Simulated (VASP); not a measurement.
OSZICAR of a VASP run on ZnCl2 (space group P4_2/nmc):

OSZICAR:
```
       N       E                     dE             d eps       ncg     rms          rms(c)
DAV:   1     0.418193567593E+03    0.41819E+03   -0.21020E+04  1240   0.152E+03
DAV:   2     0.268783474020E+02   -0.39132E+03   -0.38038E+03  1462   0.367E+02
DAV:   3    -0.192848421622E+02   -0.46163E+02   -0.45961E+02  1471   0.134E+02
DAV:   4    -0.204559518527E+02   -0.11711E+01   -0.11696E+01  1436   0.249E+01
DAV:   5    -0.204814657592E+02   -0.25514E-01   -0.25511E-01  1471   0.352E+00    0.122E+01
DAV:   6    -0.195355444085E+02    0.94592E+00   -0.17112E+00  1973   0.501E+01    0.929E+00
DAV:   7    -0.195478003547E+02   -0.12256E-01   -0.25548E+00  1557   0.100E+01    0.228E+00
DAV:   8    -0.194867953188E+02    0.61005E-01   -0.38948E-01  1729   0.900E+00    0.804E-01
DAV:   9    -0.194849541680E+02    0.18412E-02   -0.63460E-02  1733   0.462E+00    0.232E-01
DAV:  10    -0.194850474636E+02   -0.93296E-04   -0.76144E-03  1674   0.160E+00    0.946E-02
DAV:  11    -0.194850781430E+02   -0.30679E-04   -0.11524E-03  1687   0.427E-01    0.361E-02
DAV:  12    -0.194851076501E+02   -0.29507E-04   -0.16322E-04  1852   0.120E-01    0.247E-02
DAV:  13    -0.194850908349E+02    0.16815E-04   -0.99575E-05  1888   0.188E-01    0.387E-03
DAV:  14    -0.194850920381E+02   -0.12033E-05   -0.12117E-05  1451   0.236E-02    0.620E-03
DAV:  15    -0.194850921016E+02   -0.63427E-07   -0.31623E-07   914   0.464E-03
   1 F= -.19485092E+02 E0= -.19485092E+02  d E =-.194851E+02
       N       E                     dE             d eps       ncg     rms          rms(c)
DAV:   1    -0.194869734331E+02   -0.18814E-02   -0.48519E-02  1512   0.209E+00    0.315E-01
DAV:   2    -0.194858391415E+02    0.11343E-02   -0.57390E-03  1589   0.126E+00    0.137E-01
DAV:   3    -0.194855769468E+02    0.26219E-03   -0.45599E-04  1563   0.170E-01    0.782E-02
DAV:   4    -0.194855080323E+02    0.68915E-04   -0.75699E-05  1701   0.111E-01    0.304E-02
DAV:   5    -0.194854981782E+02    0.98541E-05   -0.23572E-05  1560   0.394E-02    0.946E-03
DAV:   6    -0.194854982730E+02   -0.94799E-07   -0.35931E-06  1133   0.143E-02
   2 F= -.19485498E+02 E0= -.19485498E+02  d E =-.406171E-03
       N       E                     dE             d eps       ncg     rms          rms(c)
DAV:   1    -0.194862331595E+02   -0.73498E-03   -0.19444E-02  1505   0.133E+00    0.199E-01
DAV:   2    -0.194857813960E+02    0.45176E-03   -0.22972E-03  1568   0.800E-01    0.867E-02
DAV:   3    -0.194856761984E+02    0.10520E-03   -0.18202E-04  1563   0.107E-01    0.497E-02
DAV:   4    -0.194856483570E+02    0.27841E-04   -0.30630E-05  1687   0.699E-02    0.193E-02
DAV:   5    -0.194856443915E+02    0.39655E-05   -0.94460E-06  1322   0.251E-02    0.605E-03
DAV:   6    -0.194856444326E+02   -0.41055E-07   -0.14691E-06   867   0.948E-03
   3 F= -.19485644E+02 E0= -.19485644E+02  d E =-.552331E-03
       N       E                     dE             d eps       ncg     rms          rms(c)
DAV:   1    -0.194880792127E+02   -0.24348E-02   -0.77834E-02  1498   0.266E+00    0.400E-01
DAV:   2    -0.194862639861E+02    0.18152E-02   -0.92801E-03  1561   0.162E+00    0.174E-01
DAV:   3    -0.194858421253E+02    0.42186E-03   -0.73200E-04  1535   0.217E-01    0.995E-02
DAV:   4    -0.194857307351E+02    0.11139E-03   -0.12302E-04  1673   0.140E-01    0.389E-02
DAV:   5    -0.194857145293E+02    0.16206E-04   -0.37702E-05  1546   0.504E-02    0.121E-02
DAV:   6    -0.194857147159E+02   -0.18663E-06   -0.61746E-06  1196   0.192E-02
   4 F= -.19485715E+02 E0= -.19485715E+02  d E =-.622614E-03
       N       E                     dE             d eps       ncg     rms          rms(c)
DAV:   1    -0.194861601454E+02   -0.44562E-03   -0.12414E-02  1254   0.746E-01    0.120E-01
DAV:   2    -0.194859869803E+02    0.17317E-03   -0.58775E-04  1512   0.397E-01    0.680E-02
DAV:   3    -0.194859083954E+02    0.78585E-04   -0.76264E-05  1687   0.107E-01    0.297E-02
DAV:   4    -0.194858946502E+02    0.13745E-04   -0.29856E-05  1609   0.440E-02    0.659E-03
DAV:   5    -0.194858947725E+02   -0.12221E-06   -0.62433E-06  1195   0.290E-02
   5 F= -.19485895E+02 E0= -.19485895E+02  d E =-.180057E-03
       N       E                     dE             d eps       ncg     rms          rms(c)
DAV:   1    -0.194886976269E+02   -0.28030E-02   -0.11134E-01  1240   0.222E+00    0.360E-01
DAV:   2    -0.194871368978E+02    0.15607E-02   -0.51828E-03  1512   0.118E+00    0.204E-01
DAV:   3    -0.194864273972E+02    0.70950E-03   -0.69099E-04  1672   0.320E-01    0.880E-02
DAV:   4    -0.194863063314E+02    0.12107E-03   -0.26726E-04  1616   0.131E-01    0.197E-02
DAV:   5    -0.194863076535E+02   -0.13222E-05   -0.58914E-05  1526   0.870E-02    0.117E-02
DAV:   6    -0.194863080123E+02   -0.35876E-06   -0.63402E-06  1325   0.408E-02
   6 F= -.19486308E+02 E0= -.19486308E+02  d E =-.593296E-03
       N       E                     dE             d eps       ncg     rms          rms(c)
DAV:   1    -0.194960590878E+02   -0.97514E-02   -0.44207E-01  1240   0.440E+00    0.716E-01
DAV:   2    -0.194898575466E+02    0.62015E-02   -0.20156E-02  1504   0.231E+00    0.407E-01
DAV:   3    -0.194870251382E+02    0.28324E-02   -0.27640E-03  1672   0.639E-01    0.175E-01
DAV:   4    -0.194865485262E+02    0.47661E-03   -0.10591E-03  1601   0.259E-01    0.394E-02
DAV:   5    -0.194865533687E+02   -0.48425E-05   -0.23167E-04  1519   0.173E-01    0.234E-02
DAV:   6    -0.194865549222E+02   -0.15536E-05   -0.26714E-05  1585   0.833E-02    0.107E-02
DAV:   7    -0.194865542467E+02    0.67551E-06   -0.65375E-06  1205   0.639E-02
   7 F= -.19486554E+02 E0= -.19486554E+02  d E =-.839531E-03
```

Problem. Which electronic solver shows in the log?

Solution. It is blocked Davidson (ALGO = Normal, or the opening steps of other solvers). The INCAR had ALGO = Normal.

Problem. Can the final energy be trusted as converged?

Solution. The run converged. It stopped with EDIFF = 1E-6, NELM = 100, NSW = 60 and EDIFFG = -0.02 after 7 ionic steps (LDA (Ceperley-Alder, Perdew-Zunger), plane waves, VASP's LDA PAW potentials (set 64)).

The structure comes from a computed database's ZnCl2 entry (P4_2/nmc); how it stands against other phases isn't given here. This run relaxes it. Symmetry was kept, so distortions that lower it aren't found. The start is the result of an earlier pass.
